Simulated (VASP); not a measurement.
# LuAs (F-43m) in VASP: notebook

LuAs is run at these levels: PBEsol; tasks: single point.

Everything below comes from runs of VASP 6.6.1. Logs are shortened: lines on timing, memory, paths and dates and some standing lists are left out, and cuts for length are marked.

### Step 1. The cell of the first run

The structure is cubic, space group F-43m (No. 216). The conventional cell has a = 6.179 Å, b = 6.179 Å, c = 6.179 Å, α = 90.00°, β = 90.00°, γ = 90.00°. Lu (site symmetry -43m) has 4 As at 2.68 Å within 3.5 Å. As (site symmetry -43m) has 4 Lu at 2.68 Å within 3.5 Å.

### Step 2. Single point, PBEsol (volume scaled by 0.960)

INCAR

```
SYSTEM = LuAs
PREC = Accurate
ENCUT = 520
EDIFF = 1E-7
ISMEAR = 0
SIGMA = 0.05
LREAL = .FALSE.
LASPH = .TRUE.
NELM = 80
ALGO = Normal
ISIF = 2
LWAVE = .FALSE.
LCHARG = .TRUE.
GGA = PS
LELF = .TRUE.
LVHAR = .TRUE.
NBANDS = 22
```

KPOINTS

```
Automatic mesh
0
G
  8 8 8
  0 0 0
```

POSCAR

```
LuAs
1.0
    0.0000000000      3.0896525195      3.0896525195
    3.0896525195      0.0000000000      3.0896525195
    3.0896525195      3.0896525195      0.0000000000
Lu As
1 1
Direct
    0.0000000000      0.0000000000      0.0000000000
    0.2500000000      0.2500000000      0.2500000000
```

Potentials or basis: VASP PAW PBE potentials, release 64 (Lu, As).

Run with:

```bash
> cat potpaw_PBE.64/Lu/POTCAR potpaw_PBE.64/As/POTCAR > POTCAR
> mpirun -np 1 vasp_std > vasp.out
```

OUTCAR:

```text
SYSTEM = LuAs
   PREC = Accurate
   ENCUT = 520
   EDIFF = 1E-7
   ISMEAR = 0
   LREAL = .FALSE.
   LASPH = .TRUE.
   NELM = 80
   ISIF = 2
   GGA = PS

 ion  position               nearest neighbor table
   1  0.000  0.000  0.000-   2 2.68   2 2.68   2 2.68   2 2.68
   2  0.250  0.250  0.250-   1 2.68   1 2.68   1 2.68   1 2.68

  LATTYP: Found a face centered cubic cell.
 ALAT       =     6.1793050390

  Lattice vectors:

 A1 = (   0.0000000000,   3.0896525195,   3.0896525195)
 A2 = (   3.0896525195,   0.0000000000,   3.0896525195)
 A3 = (   3.0896525195,   3.0896525195,   0.0000000000)

Analysis of symmetry for initial positions (statically):
=====================================================================
 Subroutine PRICEL returns:
 Original cell was already a primitive cell.

 Routine SETGRP: Setting up the symmetry group for a
 face centered cubic supercell.

 Subroutine GETGRP returns: Found 24 space group operations
 (whereof 24 operations were pure point group operations)
 out of a pool of 48 trial point group operations.

The static configuration has the point symmetry T_d .

Analysis of symmetry for dynamics (positions and initial velocities):
=====================================================================
 Subroutine PRICEL returns:
 Original cell was already a primitive cell.

 Routine SETGRP: Setting up the symmetry group for a
 face centered cubic supercell.

 Subroutine GETGRP returns: Found 24 space group operations
 (whereof 24 operations were pure point group operations)
 out of a pool of 48 trial point group operations.

The dynamic configuration has the point symmetry T_d .

 Subroutine INISYM returns: Found 24 space group operations
 (whereof 24 operations are pure point group operations),
 and found     1 'primitive' translations

----------------------------------------------------------------------------------------

                                     Primitive cell

  volume of cell :      58.9874

  direct lattice vectors                    reciprocal lattice vectors
     0.000000000  3.089652519  3.089652519    -0.161830496  0.161830496  0.161830496
     3.089652519  0.000000000  3.089652519     0.161830496 -0.161830496  0.161830496
     3.089652519  3.089652519  0.000000000     0.161830496  0.161830496 -0.161830496

  length of vectors
     4.369428496  4.369428496  4.369428496     0.280298641  0.280298641  0.280298641

  position of ions in fractional coordinates (direct lattice)
     0.000000000  0.000000000  0.000000000
     0.250000000  0.250000000  0.250000000

  ion indices of the primitive-cell ions
   primitive index   ion index
                 1           1
                 2           2

----------------------------------------------------------------------------------------

 KPOINTS: Automatic mesh

Automatic generation of k-mesh.
 Grid dimensions read from file:
 generate k-points for:    8    8    8

 Generating k-lattice:

  Cartesian coordinates                     Fractional coordinates (reciprocal lattice)
    -0.020228812  0.020228812  0.020228812     0.125000000  0.000000000  0.000000000
     0.020228812 -0.020228812  0.020228812     0.000000000  0.125000000  0.000000000
     0.020228812  0.020228812 -0.020228812     0.000000000  0.000000000  0.125000000

  Length of vectors
     0.035037330  0.035037330  0.035037330

  Shift w.r.t. Gamma in fractional coordinates (k-lattice)
     0.000000000  0.000000000  0.000000000

 Subroutine IBZKPT returns following result:
 ===========================================

 Found     29 irreducible k-points:

 Following reciprocal coordinates:
            Coordinates               Weight
  0.000000  0.000000  0.000000      1.000000
  0.125000  0.000000  0.000000      8.000000
  0.250000  0.000000  0.000000      8.000000
  0.375000  0.000000  0.000000      8.000000
  0.500000  0.000000  0.000000      4.000000
  0.125000  0.125000  0.000000      6.000000
[... 16 lines left out ...]
  0.500000  0.250000  0.125000     48.000000
 -0.375000  0.250000  0.125000     24.000000
 [... further k-points ...]
   k-points           NKPTS =     29   k-points in BZ     NKDIM =     29   number of bands    NBANDS=     22
   number of dos      NEDOS =    301   number of ions     NIONS =      2
   total plane-waves  NPLWV =  32768
   dimension x,y,z NGX =    32 NGY =   32 NGZ =   32
   dimension x,y,z NGXF=    64 NGYF=   64 NGZF=   64
   ions per type =               1   1
   NGX,Y,Z   is equivalent  to a cutoff of  12.18, 12.18, 12.18 a.u.
   NGXF,Y,Z  is equivalent  to a cutoff of  24.35, 24.35, 24.35 a.u.
 SYSTEM =  LuAs
   PREC   = accura    normal or accurate (medium, high low for compatibility)
   ISTART =      0    job   : 0-new  1-cont  2-samecut
   ICHARG =      2    charge: 1-file 2-atom 10-const
   ISPIN  =      1    spin polarized calculation?
   LNONCOLLINEAR =      F non collinear calculations
   LSORBIT =      F    spin-orbit coupling
[... 32 lines left out ...]
   LEPSILON=     F    determine dielectric tensor
   LRPA    =     F    only Hartree local field effects (RPA)
 non-spin polarized calculation
 Gauss-broadening in eV      SIGMA  =   0.05
  energy-cutoff  :      520.00
  volume of cell :       58.99
 maximum number of plane-waves:      1639
   NGX = 17   NGY = 17   NGZ = 17

 number of electron      29.9999993 magnetization

 Free energy of the ion-electron system (eV)
  ---------------------------------------------------
  ext. energy  EPLUGINS =         0.00000000
  ---------------------------------------------------
  free energy    TOTEN  =       -11.73876554 eV

  energy without entropy =      -11.73876554  energy(sigma->0) =      -11.73876554

 E-fermi :   1.1710     XC(G=0):  -9.4426

 val. band max:        0.8610422481   @ k =   0.5000   0.5000   0.0000
 cond. band min:       2.3288236108   @ k =   0.5000   0.5000   0.0000
 fundamental gap:      1.4677813628
 Fermi energy:         1.1709559606

 k-point     1 :       0.0000    0.0000    0.0000
  band No.  band energies     occupation
      1     -54.3171      2.00000
      2     -24.9949      2.00000
      3     -24.9949      2.00000
      4     -24.9949      2.00000
      5      -8.8084      2.00000
      6      -3.0190      2.00000
[... 14 lines left out ...]
     21       8.5893      0.00000
     22      10.1699      0.00000

 k-point     2 :       0.1250    0.0000    0.0000
  band No.  band energies     occupation
      1     -54.3169      2.00000
      2     -25.0042      2.00000
      3     -24.9962      2.00000
      4     -24.9962      2.00000
      5      -8.6985      2.00000
      6      -3.0192      2.00000
[... 14 lines left out ...]
     21       8.8069      0.00000
     22       9.2417      0.00000

 k-point     3 :       0.2500    0.0000    0.0000
  band No.  band energies     occupation
      1     -54.3165      2.00000
      2     -25.0267      2.00000
      3     -24.9994      2.00000
      4     -24.9994      2.00000
      5      -8.4213      2.00000
      6      -3.0188      2.00000
[... 14 lines left out ...]
     21       8.3024      0.00000
     22       8.5993      0.00000

 k-point     4 :       0.3750    0.0000    0.0000
  band No.  band energies     occupation
      1     -54.3161      2.00000
      2     -25.0489      2.00000
      3     -25.0027      2.00000
      4     -25.0027      2.00000
      5      -8.1250      2.00000
      6      -3.0148      2.00000
[... 14 lines left out ...]
     21       7.2042      0.00000
     22       9.6424      0.00000

 k-point     5 :       0.5000    0.0000    0.0000
  band No.  band energies     occupation
      1     -54.3159      2.00000
      2     -25.0581      2.00000
      3     -25.0040      2.00000
      4     -25.0040      2.00000
      5      -7.9959      2.00000
      6      -3.0158      2.00000
[... 417 lines left out ...]
 k-point    22 :       0.3750    0.2500    0.1250
  band No.  band energies     occupation
      1     -54.3162      2.00000
      2     -25.0337      2.00000
      3     -25.0100      2.00000
      4     -25.0033      2.00000
      5      -8.2064      2.00000
      6      -3.0261      2.00000
[... 14 lines left out ...]
     21       8.1510      0.00000
     22       9.1408      0.00000

 k-point    23 :       0.5000    0.2500    0.1250
  band No.  band energies     occupation
      1     -54.3158      2.00000
      2     -25.0466      2.00000
      3     -25.0166      2.00000
      4     -25.0069      2.00000
      5      -7.9618      2.00000
      6      -3.0346      2.00000
[... 14 lines left out ...]
     21       7.7817      0.00000
     22       9.6593      0.00000

 k-point    24 :      -0.3750    0.2500    0.1250
  band No.  band energies     occupation
      1     -54.3157      2.00000
      2     -25.0520      2.00000
      3     -25.0189      2.00000
      4     -25.0088      2.00000
      5      -7.8567      2.00000
      6      -3.0394      2.00000
[... 14 lines left out ...]
     21       7.7035      0.00000
     22      10.6856      0.00000

 [... further k-points ...]

------------------------ aborting loop because EDIFF is reached ----------------------------------------

  FORCE on cell =-STRESS in cart. coord.  units (eV):
  Direction    XX          YY          ZZ          XY          YZ          ZX
  --------------------------------------------------------------------------------------
  -------------------------------------------------------------------------------------
  Total        1.0040809      1.0040809      1.0040809      0.0000000      0.0000000      0.0000000
  in kB       27.2722136     27.2722136     27.2722136      0.0000000      0.0000000      0.0000000
  external PRESSURE =      27.2722136 kB  Pullay stress =       0.0000000 kB

 VOLUME and BASIS-vectors are now :
 -----------------------------------------------------------------------------
  energy-cutoff  :      520.00
  volume of cell :       58.99
      direct lattice vectors                 reciprocal lattice vectors
     0.000000000  3.089652519  3.089652519    -0.161830496  0.161830496  0.161830496
     3.089652519  0.000000000  3.089652519     0.161830496 -0.161830496  0.161830496
     3.089652519  3.089652519  0.000000000     0.161830496  0.161830496 -0.161830496

 POSITION                                       TOTAL-FORCE (eV/Angst)
 -----------------------------------------------------------------------------------
      0.00000      0.00000      0.00000        -0.000000     -0.000000     -0.000000
      1.54483      1.54483      1.54483         0.000000      0.000000      0.000000
 -----------------------------------------------------------------------------------
    total drift:                                0.000000      0.000000      0.000000

  FREE ENERGIE OF THE ION-ELECTRON SYSTEM (eV)
  ---------------------------------------------------
  free  energy   TOTEN  =       -11.7387655389 eV

  energy  without entropy=      -11.7387655389  energy(sigma->0) =      -11.73876554
```

It took 24 s on 1 thread of AMD EPYC 9R45 (Zen 5), shared host; peak memory 0.17 GiB.

What came out:

| Item | Value |
| --- | --- |
| Free energy | -11.7388 eV |
| Pressure | 2.7 GPa |
| Band gap on the k mesh | 1.47 eV, direct |

Levels at points of the mesh, in eV from the valence-band top:
```
           k point  band 12  band 13  band 14  band 15  band 16  band 17  band 18  band 19
(0.00, 0.00, 0.00)    -3.84    -0.76    -0.76    -0.76     2.70     3.72     3.72     7.73
(0.50, 0.00, 0.00)    -3.84    -2.33    -0.46    -0.46     3.51     4.12     4.12     5.29
(0.50, 0.50, 0.00)    -3.83    -2.57     0.00     0.00     1.47     3.18     4.87     4.94
```

Caveat: the cell differs from its parent crystal (volume scaled by 0.960); the PAW data sets were made with another functional, which shifts forces and pressure a little; spin-orbit coupling is left out, which moves the levels of the heavy elements. A k mesh can miss the band edges.

### Step 3. Single point, PBEsol (volume scaled by 0.980)

INCAR

```
  PREC = Accurate
  ENCUT = 520
  EDIFF = 1E-6
  ISMEAR = 0
  SIGMA = 0.05
  LREAL = F
  LASPH = T
  NELM = 100
  ALGO = Normal
  ISIF = 2
  LWAVE = F
  LCHARG = T
  GGA = PS
  LELF = T
  LVHAR = T
  NBANDS = 22
```

KPOINTS

```
Automatic mesh
0
Gamma
  8 8 8
```

POSCAR

```
LuAs
1.0
    0.0000000000      3.1109611412      3.1109611412
    3.1109611412      0.0000000000      3.1109611412
    3.1109611412      3.1109611412      0.0000000000
Lu As
1 1
Direct
    0.0000000000      0.0000000000      0.0000000000
    0.2500000000      0.2500000000      0.2500000000
```

Potentials or basis: VASP PAW PBE potentials, release 64 (Lu, As).

Run with:

```bash
> cat potpaw_PBE.64/Lu/POTCAR potpaw_PBE.64/As/POTCAR > POTCAR
> mpirun -np 1 vasp_std > vasp.out
```

It took 36 s on 1 thread of AMD EPYC 9R45 (Zen 5), shared host; peak memory 0.2 GiB.

The run converged. Its results:

| Property | Result |
| --- | --- |
| Free energy | -11.7550 eV |
| Pressure | 1.5 GPa |
| Band gap on the k mesh | 1.50 eV, direct |

Levels at points of the mesh, in eV from the valence-band top:
```
           k point  band 12  band 13  band 14  band 15  band 16  band 17  band 18  band 19
(0.00, 0.00, 0.00)    -3.88    -0.72    -0.72    -0.72     2.62     3.70     3.70     7.65
(0.50, 0.00, 0.00)    -3.89    -2.29    -0.43    -0.43     3.48     4.08     4.08     5.23
(0.50, 0.50, 0.00)    -3.88    -2.51     0.00     0.00     1.50     3.15     4.82     4.89
```

Caveat: the cell differs from its parent crystal (volume scaled by 0.980); the PAW data sets were made with another functional, which shifts forces and pressure a little; spin-orbit coupling is left out, which moves the levels of the heavy elements. A k mesh can miss the band edges.

### Step 4. Single point, PBEsol

This run uses another cell than the first one, of 30.77 Å³/atom, 1.043 times its volume.

INCAR

```
ALGO = Normal
EDIFF = 1E-6
ENCUT = 520
GGA = PS
ISIF = 2
ISMEAR = 0
LASPH = True
LCHARG = False
LREAL = False
LWAVE = False
NBANDS = 22
NELM = 100
PREC = Accurate
SIGMA = 0.05
```

KPOINTS

```
k-points
0
Gamma
  8 8 8
```

POSCAR

```
LuAs
1.0
    0.0000000000      3.1337553836      3.1337553836
    3.1337553836      0.0000000000      3.1337553836
    3.1337553836      3.1337553836      0.0000000000
Lu As
1 1
Direct
    0.0000000000      0.0000000000      0.0000000000
    0.2500000000      0.2500000000      0.2500000000
```

Run with:

```bash
> cat potpaw_PBE.64/Lu/POTCAR potpaw_PBE.64/As/POTCAR > POTCAR
> mpirun -np 1 vasp_std > vasp.out
```

Run time: 36 s. Hardware: 1 thread of AMD EPYC 9R45 (Zen 5), shared host; peak memory 0.2 GiB.

Results (log left out):

| Property | Result |
| --- | --- |
| Free energy | -11.7619 eV |
| Pressure | 0.2 GPa |
| Band gap on the k mesh | 1.53 eV, direct |

Levels at points of the mesh, in eV from the valence-band top:
```tsv
k point	band 12	band 13	band 14	band 15	band 16	band 17	band 18	band 19
(0.00, 0.00, 0.00)	-3.93	-0.68	-0.68	-0.68	2.54	3.69	3.69	7.57
(0.50, 0.00, 0.00)	-3.94	-2.24	-0.40	-0.40	3.44	4.05	4.05	5.16
(0.50, 0.50, 0.00)	-3.93	-2.46	0.00	0.00	1.53	3.11	4.77	4.84
```

Caveat: the PAW data sets were made with another functional, which shifts forces and pressure a little; spin-orbit coupling is left out, which moves the levels of the heavy elements. As with any semilocal functional, this PBEsol gap is likely too small.

### Step 5. Single point, PBEsol

This run uses another cell than the first one, of 30.72 Å³/atom, 1.042 times its volume.

INCAR

```
SYSTEM = LuAs
  PREC = Accurate
  ENCUT = 520
  EDIFF = 1E-6
  ISMEAR = 0
  SIGMA = 0.05
  LREAL = .False.
  LASPH = .True.
  NELM = 100
  ALGO = Normal
  ISIF = 2
  LWAVE = .False.
  LCHARG = .False.
  GGA = PS
  NBANDS = 22
```

KPOINTS

```
regular mesh
0
Gamma
  8 8 8
  0 0 0
```

POSCAR

```
LuAs
1.0
    0.0000000000      3.1319817866      3.1319817866
    3.1319817866      0.0000000000      3.1319817866
    3.1319817866      3.1319817866      0.0000000000
Lu As
1 1
Direct
    0.0000000000      0.0000000000      0.0000000000
    0.2500000000      0.2500000000      0.2500000000
```

Run with:

```bash
> cat potpaw_PBE.64/Lu/POTCAR potpaw_PBE.64/As/POTCAR > POTCAR
> mpirun -np 1 vasp_std > vasp.out
```

Run time: 34 s. Hardware: 1 thread of AMD EPYC 9R45 (Zen 5), shared host; peak memory 0.19 GiB.

It converged, with:

- Free energy: -11.7617 eV
- Pressure: 0.3 GPa
- Band gap on the k mesh: 1.53 eV, direct

Levels at points of the mesh, in eV from the valence-band top:
```csv
k point,band 11,band 12,band 13,band 14,band 15,band 16,band 17,band 18,band 19,band 20
"(0.00, 0.00, 0.00)",-3.93,-3.93,-0.68,-0.68,-0.68,2.55,3.69,3.69,7.57,7.57
"(0.50, 0.00, 0.00)",-3.94,-3.93,-2.25,-0.40,-0.40,3.44,4.05,4.05,5.17,5.56
"(0.50, 0.50, 0.00)",-3.94,-3.93,-2.46,0.00,0.00,1.53,3.12,4.77,4.84,4.84
```

Caveat: the PAW data sets were made with another functional, which shifts forces and pressure a little; spin-orbit coupling is left out, which moves the levels of the heavy elements.

### Step 6. Single point, PBEsol

This run uses another cell than the first one, of 30.90 Å³/atom, 1.048 times its volume.

INCAR

```
  PREC = Accurate
  ENCUT = 520
  EDIFF = 1E-6
  ISMEAR = 0
  SIGMA = 0.05
  LREAL = False
  LASPH = True
  NELM = 100
  ALGO = Normal
  ISIF = 2
  LWAVE = False
  LCHARG = False
  GGA = PS
  NBANDS = 22
```

KPOINTS

```
Automatic mesh
0
Gamma
  8 8 8
```

POSCAR

```
LuAs
1.0
    0.0000000000      3.1379449011      3.1379449011
    3.1379449011      0.0000000000      3.1379449011
    3.1379449011      3.1379449011      0.0000000000
Lu As
1 1
Direct
    0.0000000000      0.0000000000      0.0000000000
    0.2500000000      0.2500000000      0.2500000000
```

Potentials or basis: VASP PAW PBE potentials, release 64 (Lu, As).

Run with:

```bash
> cat potpaw_PBE.64/Lu/POTCAR potpaw_PBE.64/As/POTCAR > POTCAR
> mpirun -np 1 vasp_std > vasp.out
```

It took 30 s on 1 thread of AMD EPYC 9R45 (Zen 5), shared host; peak memory 0.2 GiB.

It converged, with:

* Free energy: -11.7620 eV
* Pressure: -0.1 GPa
* Band gap on the k mesh: 1.54 eV, direct

Levels at points of the mesh, in eV from the valence-band top:
| k point | band 12 | band 13 | band 14 | band 15 | band 16 | band 17 | band 18 | band 19 |
| --- | --- | --- | --- | --- | --- | --- | --- | --- |
| (0.00, 0.00, 0.00) | -3.94 | -0.67 | -0.67 | -0.67 | 2.53 | 3.68 | 3.68 | 7.55 |
| (0.50, 0.00, 0.00) | -3.94 | -2.23 | -0.39 | -0.39 | 3.43 | 4.04 | 4.04 | 5.15 |
| (0.50, 0.50, 0.00) | -3.94 | -2.45 | 0.00 | 0.00 | 1.54 | 3.11 | 4.76 | 4.83 |

Caveat: the PAW data sets were made with another functional, which shifts forces and pressure a little; spin-orbit coupling is left out, which moves the levels of the heavy elements.

### Step 7. Overview

```tsv
cell	gap on the mesh (eV)	pressure (GPa)
a = 4.369 Å, angles 60.0°, 2 atoms	1.47	2.7
a = 4.400 Å, angles 60.0°, 2 atoms	1.50	1.5
a = 4.432 Å, angles 60.0°, 2 atoms	1.53	0.2
a = 4.429 Å, angles 60.0°, 2 atoms	1.53	0.3
a = 4.438 Å, angles 60.0°, 2 atoms	1.54	-0.1
```

Alike in all rows: task single point; level PBEsol; potentials or basis VASP PAW PBE potentials, release 64 (Lu, As); no spin polarisation; k mesh 8 × 8 × 8; cutoff (eV) 520; smearing gaussian 0.05 eV.

Caveats: the PAW data sets were made with another functional, which shifts forces and pressure a little; spin-orbit coupling is left out, which moves the levels of the heavy elements.

Absolute energies hang on the potentials; compare differences alone.
